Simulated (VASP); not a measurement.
Computed with PBE GGA, VASP's PBE PAW potentials (set 64) (plane waves; VASP 6.6.1).

The input files of a VASP run:

**POSCAR**
```
Ga36N35
1.0
  9.7351913568   0.0000000000   0.0000000000
 -4.8675956784   8.4309217911   0.0000000000
  0.0000000000   0.0000000000  10.5595626730
Ga N
36 35
Cart
  1.6225302703   0.9367681511   2.6350332694
  0.0000000000   1.8735363023   5.2749239377
  1.6225302703   0.9367681511   7.9148146059
  0.0000000000   1.8735363023  10.5547052742
  0.0000000000   3.7470726045   2.6350332694
 -1.6225351379   4.6838491866   5.2749239377
  0.0000000000   3.7470726045   7.9148146059
 -1.6225351379   4.6838491866  10.5547052742
 -1.6225351379   6.5573854888   2.6350332694
 -3.2450654081   7.4941536400   5.2749239377
 -1.6225351379   6.5573854888   7.9148146059
 -3.2450654081   7.4941536400  10.5547052742
  4.8676005460   0.9367681511   2.6350332694
  3.2610895331   1.8589929622   5.2436359535
  4.8676005460   0.9367681511   7.9148146059
  3.2450605405   1.8735363023  10.5547052742
  3.2644287037   3.7728627943   2.6705134000
  1.5794471809   4.6878117198   5.2934559702
  3.2450702757   3.7470726045   7.9148146059
  1.6225254027   4.6838491866  10.5547052742
  1.6225351379   6.5573854888   2.6350332694
 -0.0000048676   7.4941536400   5.2749239377
  1.6225351379   6.5573854888   7.9148146059
 -0.0000048676   7.4941536400  10.5547052742
  8.1126610865   0.9367681511   2.6350332694
  6.4901308163   1.8735363023   5.2749239377
  8.1126610865   0.9367681511   7.9148146059
  6.4901308163   1.8735363023  10.5547052742
  6.4901308163   3.7470726045   2.6350332694
  4.9108247956   4.7344937338   5.2977009144
  6.4901308163   3.7470726045   7.9148146059
  4.8675956784   4.6838491866  10.5547052742
  4.8675956784   6.5573854888   2.6350332694
  3.2450654081   7.4941536400   5.2749239377
  4.8675956784   6.5573854888   7.9148146059
  3.2450654081   7.4941536400  10.5547052742
  1.6451889282   0.9872103562   4.6597871737
  0.0000000000   1.8735363023   1.9847754000
  1.6225302703   0.9367681511   9.9044474048
  0.0000000000   1.8735363023   7.2645567365
 -0.0431901765   3.7192421317   4.6674428567
 -1.6225351379   4.6838491866   1.9847754000
  0.0000000000   3.7470726045   9.9044474048
 -1.6225351379   4.6838491866   7.2645567365
 -1.6225351379   6.5573854888   4.6246660683
 -3.2450654081   7.4941536400   1.9847754000
 -1.6225351379   6.5573854888   9.9044474048
 -3.2450654081   7.4941536400   7.2645567365
  4.8445573481   0.9708796607   4.6737046773
  3.2568060489   1.8982810577   1.9644693610
  4.8676005460   0.9367681511   9.9044474048
  3.2751374142   1.9006585777   7.2686538468
  1.5813747488   4.7073040110   1.9953877605
  3.2450702757   3.7470726045   9.9044474048
  1.5916551109   4.6476805321   7.2881151208
  1.6533178129   6.5458857115   4.6203894454
 -0.0000048676   7.4941536400   1.9847754000
  1.6225351379   6.5573854888   9.9044474048
 -0.0000048676   7.4941536400   7.2645567365
  8.1126610865   0.9367681511   4.6246660683
  6.4901308163   1.8735363023   1.9847754000
  8.1126610865   0.9367681511   9.9044474048
  6.4901308163   1.8735363023   7.2645567365
  6.4723640920   3.7455213149   4.6263239196
  4.8478429751   4.6610856977   2.0105829712
  6.4901308163   3.7470726045   9.9044474048
  4.8709883926   4.7073798893   7.3072701675
  4.8913836185   6.5257442394   4.5919314240
  3.2450654081   7.4941536400   1.9847754000
  4.8675956784   6.5573854888   9.9044474048
  3.2450654081   7.4941536400   7.2645567365
```

### INCAR
```
ISYM  =  0
PREC  =  Normal
NELM  =  100   # most electronic steps
IBRION  =  2   # conjugate gradients
NSW  =  60
SYSTEM  =  Ga36N35
ISIF  =  2
LASPH  =  .TRUE.   # aspherical one-centre terms
LCHARG  =  .FALSE.
ALGO  =  Fast   # Davidson, then RMM-DIIS
EDIFF  =  1E-5   # SCF stop (eV)
LWAVE  =  .TRUE.
LREAL  =  Auto
ISMEAR  =  0
NELECT  =  282.0
ENCUT  =  400   # plane-wave cut-off (eV)
NELMIN  =  4
SIGMA  =  0.05   # width (eV)
LMAXMIX  =  4
EDIFFG  =  -0.03
GGA  =  PE   # PBE
```

**KPOINTS**
```
Automatic mesh
0
Gamma
1 1 1
0 0 0
```

POTCAR, in this order: Ga N (PBE.64 set). Program: vasp_gam.

Output

**OSZICAR**
```
...
RMM:   3    -0.427059830960E+03   -0.94511E-07   -0.65161E-06   210   0.605E-03    0.371E-03
RMM:   4    -0.427059830912E+03    0.47356E-07   -0.18975E-06   200   0.297E-03
  11 F= -.42705983E+03 E0= -.42705983E+03  d E =-.266878E-02
       N       E                     dE             d eps       ncg     rms          rms(c)
DAV:   1    -0.427060303445E+03   -0.47249E-03   -0.55969E-01   354   0.194E+00    0.136E-01
RMM:   2    -0.427061135376E+03   -0.83193E-03   -0.10431E-02   354   0.227E-01    0.601E-02
RMM:   3    -0.427061222496E+03   -0.87120E-04   -0.16454E-03   388   0.836E-02    0.459E-02
RMM:   4    -0.427061176271E+03    0.46225E-04   -0.28751E-04   354   0.380E-02    0.137E-02
RMM:   5    -0.427061179092E+03   -0.28208E-05   -0.67047E-05   309   0.173E-02
  12 F= -.42706118E+03 E0= -.42706118E+03  d E =-.134818E-02
       N       E                     dE             d eps       ncg     rms          rms(c)
DAV:   1    -0.427061198286E+03   -0.22015E-04   -0.12475E-02   402   0.290E-01    0.199E-02
RMM:   2    -0.427061213061E+03   -0.14775E-04   -0.20660E-04   354   0.316E-02    0.772E-03
RMM:   3    -0.427061214340E+03   -0.12787E-05   -0.29836E-05   248   0.116E-02    0.541E-03
RMM:   4    -0.427061213760E+03    0.57981E-06   -0.47020E-06   212   0.484E-03
  13 F= -.42706121E+03 E0= -.42706121E+03  d E =-.138285E-02
       N       E                     dE             d eps       ncg     rms          rms(c)
DAV:   1    -0.427061556742E+03   -0.34240E-03   -0.27581E-01   354   0.136E+00    0.966E-02
RMM:   2    -0.427061925373E+03   -0.36863E-03   -0.48801E-03   354   0.155E-01    0.418E-02
RMM:   3    -0.427061950834E+03   -0.25461E-04   -0.71862E-04   380   0.570E-02    0.308E-02
RMM:   4    -0.427061926912E+03    0.23922E-04   -0.14859E-04   353   0.261E-02    0.881E-03
RMM:   5    -0.427061928965E+03   -0.20538E-05   -0.35750E-05   247   0.120E-02
  14 F= -.42706193E+03 E0= -.42706193E+03  d E =-.715205E-03
       N       E                     dE             d eps       ncg     rms          rms(c)
DAV:   1    -0.427061951185E+03   -0.24273E-04   -0.70297E-03   411   0.217E-01    0.151E-02
RMM:   2    -0.427061959054E+03   -0.78693E-05   -0.11376E-04   349   0.236E-02    0.619E-03
RMM:   3    -0.427061959198E+03   -0.14337E-06   -0.14803E-05   221   0.858E-03    0.435E-03
RMM:   4    -0.427061958658E+03    0.54017E-06   -0.29517E-06   209   0.377E-03
  15 F= -.42706196E+03 E0= -.42706196E+03  d E =-.744898E-03
       N       E                     dE             d eps       ncg     rms          rms(c)
DAV:   1    -0.427062067380E+03   -0.10818E-03   -0.13086E-01   354   0.936E-01    0.765E-02
RMM:   2    -0.427062269751E+03   -0.20237E-03   -0.26646E-03   354   0.118E-01    0.359E-02
RMM:   3    -0.427062290924E+03   -0.21173E-04   -0.44761E-04   396   0.431E-02    0.251E-02
RMM:   4    -0.427062280114E+03    0.10810E-04   -0.79215E-05   353   0.197E-02    0.792E-03
RMM:   5    -0.427062280288E+03   -0.17343E-06   -0.14223E-05   215   0.871E-03
  16 F= -.42706228E+03 E0= -.42706228E+03  d E =-.321630E-03
       N       E                     dE             d eps       ncg     rms          rms(c)
DAV:   1    -0.427062360854E+03   -0.80740E-04   -0.12137E-02   366   0.285E-01    0.229E-02
RMM:   2    -0.427062375932E+03   -0.15078E-04   -0.22474E-04   354   0.339E-02    0.103E-02
RMM:   3    -0.427062377069E+03   -0.11378E-05   -0.35817E-05   265   0.126E-02    0.658E-03
RMM:   4    -0.427062376219E+03    0.85066E-06   -0.60813E-06   209   0.550E-03
  17 F= -.42706238E+03 E0= -.42706238E+03  d E =-.417561E-03
       N       E                     dE             d eps       ncg     rms          rms(c)
DAV:   1    -0.427062279226E+03    0.97843E-04   -0.79792E-02   354   0.733E-01    0.579E-02
RMM:   2    -0.427062392746E+03   -0.11352E-03   -0.15552E-03   354   0.908E-02    0.275E-02
RMM:   3    -0.427062404873E+03   -0.12127E-04   -0.26807E-04   396   0.335E-02    0.195E-02
RMM:   4    -0.427062398059E+03    0.68138E-05   -0.49367E-05   306   0.153E-02
  18 F= -.42706240E+03 E0= -.42706240E+03  d E =-.218406E-04
       N       E                     dE             d eps       ncg     rms          rms(c)
DAV:   1    -0.427062499213E+03   -0.94339E-04   -0.22974E-02   354   0.393E-01    0.299E-02
RMM:   2    -0.427062530181E+03   -0.30969E-04   -0.42202E-04   354   0.472E-02    0.142E-02
RMM:   3    -0.427062531867E+03   -0.16858E-05   -0.62996E-05   296   0.170E-02    0.893E-03
RMM:   4    -0.427062530091E+03    0.17756E-05   -0.12130E-05   213   0.769E-03
  19 F= -.42706253E+03 E0= -.42706253E+03  d E =-.153873E-03
       N       E                     dE             d eps       ncg     rms          rms(c)
DAV:   1    -0.427062561977E+03   -0.30110E-04   -0.45298E-02   354   0.552E-01    0.432E-02
RMM:   2    -0.427062627457E+03   -0.65481E-04   -0.86760E-04   354   0.667E-02    0.196E-02
RMM:   3    -0.427062633790E+03   -0.63330E-05   -0.14058E-04   355   0.245E-02    0.133E-02
RMM:   4    -0.427062630645E+03    0.31451E-05   -0.23625E-05   222   0.108E-02
  20 F= -.42706263E+03 E0= -.42706263E+03  d E =-.100554E-03
       N       E                     dE             d eps       ncg     rms          rms(c)
DAV:   1    -0.427062669890E+03   -0.36100E-04   -0.44251E-03   366   0.173E-01    0.130E-02
RMM:   2    -0.427062675713E+03   -0.58233E-05   -0.79685E-05   320   0.202E-02    0.582E-03
RMM:   3    -0.427062675850E+03   -0.13664E-06   -0.10183E-05   205   0.718E-03    0.354E-03
RMM:   4    -0.427062675601E+03    0.24894E-06   -0.21966E-06   190   0.317E-03
  21 F= -.42706268E+03 E0= -.42706268E+03  d E =-.145509E-03
       N       E                     dE             d eps       ncg     rms          rms(c)
DAV:   1    -0.427062725195E+03   -0.49345E-04   -0.29101E-02   354   0.443E-01    0.325E-02
RMM:   2    -0.427062763845E+03   -0.38650E-04   -0.53170E-04   354   0.526E-02    0.152E-02
RMM:   3    -0.427062767434E+03   -0.35896E-05   -0.87979E-05   314   0.196E-02    0.107E-02
RMM:   4    -0.427062765013E+03    0.24212E-05   -0.16846E-05   214   0.905E-03
  22 F= -.42706277E+03 E0= -.42706277E+03  d E =-.894120E-04
       N       E                     dE             d eps       ncg     rms          rms(c)
DAV:   1    -0.427062776491E+03   -0.90569E-05   -0.18945E-03   384   0.113E-01    0.797E-03
RMM:   2    -0.427062778676E+03   -0.21851E-05   -0.31411E-05   244   0.126E-02    0.373E-03
RMM:   3    -0.427062778670E+03    0.55988E-08   -0.37983E-06   193   0.461E-03    0.227E-03
RMM:   4    -0.427062778497E+03    0.17309E-06   -0.65513E-07   127   0.209E-03
  23 F= -.42706278E+03 E0= -.42706278E+03  d E =-.102896E-03
       N       E                     dE             d eps       ncg     rms          rms(c)
DAV:   1    -0.427062798170E+03   -0.19500E-04   -0.20029E-02   354   0.368E-01    0.292E-02
RMM:   2    -0.427062826703E+03   -0.28533E-04   -0.39043E-04   354   0.455E-02    0.139E-02
RMM:   3    -0.427062829265E+03   -0.25620E-05   -0.64053E-05   302   0.168E-02    0.947E-03
RMM:   4    -0.427062827603E+03    0.16625E-05   -0.12565E-05   213   0.788E-03
  24 F= -.42706283E+03 E0= -.42706283E+03  d E =-.491054E-04
       N       E                     dE             d eps       ncg     rms          rms(c)
DAV:   1    -0.427062855445E+03   -0.26180E-04   -0.24928E-03   366   0.130E-01    0.986E-03
RMM:   2    -0.427062858653E+03   -0.32086E-05   -0.44604E-05   252   0.153E-02    0.470E-03
RMM:   3    -0.427062858676E+03   -0.22283E-07   -0.55182E-06   183   0.556E-03    0.282E-03
RMM:   4    -0.427062858454E+03    0.22177E-06   -0.11015E-06   146   0.253E-03
  25 F= -.42706286E+03 E0= -.42706286E+03  d E =-.799566E-04
```

OUTCAR:
```
------------------------ aborting loop because EDIFF is reached ----------------------------------------
  FORCE on cell =-STRESS in cart. coord.  units (eV):
  Direction    XX          YY          ZZ          XY          YZ          ZX
  --------------------------------------------------------------------------------------
  Total      -18.2038119    -18.3295878    -26.6394669     -0.1429898      0.0627520      0.0022494
  in kB      -33.6517331    -33.8842436    -49.2459621     -0.2643322      0.1160038      0.0041582
  external PRESSURE =     -38.9273129 kB  Pullay stress =       0.0000000 kB
  volume of cell :      866.69
      direct lattice vectors                 reciprocal lattice vectors
     9.735191357  0.000000000  0.000000000     0.102720117  0.059305496  0.000000000
    -4.867595678  8.430921791  0.000000000     0.000000000  0.118610992  0.000000000
     0.000000000  0.000000000 10.559562673     0.000000000  0.000000000  0.094700892
  FREE ENERGIE OF THE ION-ELECTRON SYSTEM (eV)
  ---------------------------------------------------
  free  energy   TOTEN  =      -427.0628584539 eV

  energy  without entropy=     -427.0628584539  energy(sigma->0) =     -427.06285845

 reached required accuracy - stopping structural energy minimisation
```
(Selected blocks of OUTCAR.)

**CONTCAR**
```
Ga36N35
   1.00000000000000
     9.7351913567999997    0.0000000000000000    0.0000000000000000
    -4.8675956783999998    8.4309217910999994    0.0000000000000000
     0.0000000000000000    0.0000000000000000   10.5595626730000003
  Ga              N
    36    35
Direct
     0.2208882159197076    0.1109958821807330    0.2491730433333847
     0.1102698712396061    0.2219494324103398    0.5009918905937087
     0.2218853386423760    0.1114281372549471    0.7500686065364270
     0.1110307918508477    0.2222444418297531    0.9995784539693970
     0.2206558105271509    0.4436748512042482    0.2492620602873514
     0.1117084235338533    0.5568196769786523    0.5007140743435128
     0.2216159746958768    0.4440506680039710    0.7501656165742231
     0.1112498631140829    0.5559337016800476    0.9995953444666533
     0.2222161016042132    0.7779899101266037    0.2495649768404164
     0.1117614693165226    0.8887594973658937    0.5006505536450853
     0.2224023314108488    0.7780398561016435    0.7506103880307706
     0.1113186150667099    0.8889160903216866    0.9996146898385974
     0.5565766425959855    0.1109248934407340    0.2491908180129128
     0.4435988357354041    0.2203782580004105    0.5003972366739858
     0.5562878451622401    0.1114072623779098    0.7500866194775203
     0.4443355048584292    0.2220198926802723    0.9992947326739505
     0.5554675887325649    0.4446249229913861    0.2420324944514734
     0.4432300606742089    0.5569055727878582    0.5006936665712792
     0.5556600986652950    0.4447363516219240    0.7508757208094313
     0.4442139999643021    0.5558252806173972    0.9992479330387257
     0.5564905452428989    0.7792917008108191    0.2492503524509463
     0.4438622604284853    0.8887480158784374    0.5006812777276831
     0.5561437555073573    0.7785516286257498    0.7502086332737991
     0.4441950778706834    0.8889134653040397    0.9995781993684800
     0.8888506688503899    0.1112436149402978    0.2495527124547170
     0.7784730676447064    0.2219383241476201    0.5010635588261297
     0.8889833439110172    0.1112171760652084    0.7506079013738223
     0.7778143956177572    0.2222781465254330    0.9995367106945873
     0.8891834649298831    0.4436816547826303    0.2492686807794235
     0.7803807372579241    0.5569448980472094    0.5007669997908866
     0.8890394950410346    0.4441012604282856    0.7502291449154124
     0.7782159442523702    0.5558958528505227    0.9993335527612676
     0.8894147228163547    0.7793584772778179    0.2493193493828375
     0.7783735264019284    0.8899812804428833    0.5011082176741479
     0.8892089063135473    0.7786502008673396    0.7501255852024356
     0.7778279176135821    0.8890012007600704    0.9995790812089242
     0.2234180773433085    0.1130362254031775    0.4378513695472765
     0.1109630528426833    0.2223644633752801    0.1880018199408382
     0.2229067277972575    0.1115136512573182    0.9383373987706111
     0.1110898074405507    0.2223502925406005    0.6885446046100205
     0.2231865611310824    0.4440733004881788    0.4379495731875573
     0.1109748601735504    0.5557508760183586    0.1882647628531959
     0.2227531732508675    0.4448724540014933    0.9383938686493344
     0.1111595155222960    0.5557363365517678    0.6883224055946636
     0.2224615406319335    0.7780960229356555    0.4381207921667453
     0.1111405380172859    0.8891566903928875    0.1882477208069893
     0.2222693819816169    0.7779057952563588    0.9384141690901187
     0.1113091214884054    0.8892137354017242    0.6882546388886459
     0.5564088072327195    0.1129696867971145    0.4378778465015535
     0.4445550461604644    0.2226120786301067    0.1898677014283112
     0.5552153942605657    0.1114674667383550    0.9383634415171513
     0.4452569335384036    0.2237301678018805    0.6871424761879399
     0.4443991483386927    0.5556271319641608    0.1899037386301888
     0.5555797925031181    0.4446071999532277    0.9390984414328142
     0.4450264607709918    0.5551948185944970    0.6873971313947569
     0.5562642745053701    0.7769335356011814    0.4379248950076514
     0.4444867338684290    0.8890899217403273    0.1882796036648514
     0.5551707338013513    0.7772799322740179    0.9384287149314403
     0.4446655311576041    0.8891828354928727    0.6882970783793853
     0.8889843479330680    0.1112162935119841    0.4381019605797417
     0.7778807816026605    0.2223831294652346    0.1879891754791625
     0.8888874972934664    0.1111791143313542    0.9383887281588228
     0.7780327142648412    0.2223802039572223    0.6885955684161927
     0.8874475048081764    0.4439961594723024    0.4379401745343152
     0.7775184413282111    0.5556779714264478    0.1899560510701022
     0.8886645078432472    0.4448979576134277    0.9384403583596578
     0.7767720590050803    0.5551943126518279    0.6874396483341716
     0.8874619233308522    0.7769518711941530    0.4380265798194574
     0.7778181346357500    0.8890747064204853    0.1880301965630177
     0.8887634620324728    0.7773179229471573    0.9383734922191915
     0.7778791991535068    0.8890732600670813    0.6886269952298494
```

At this cut-off the stress carries a Pulay error, which pulls relaxed volumes low. The cell is charged, with a uniform compensating background. The supercell is sampled at Γ alone, which is coarse: total energies, pressure and levels can be off, energies of defects by several tenths of an eV.

The cell is a supercell of wurtzite GaN with one nitrogen atom removed (a nitrogen vacancy), charge +1. The lattice was held fixed and only the atoms relaxed. The run is not spin-polarised, so no state with unpaired spins was tried.
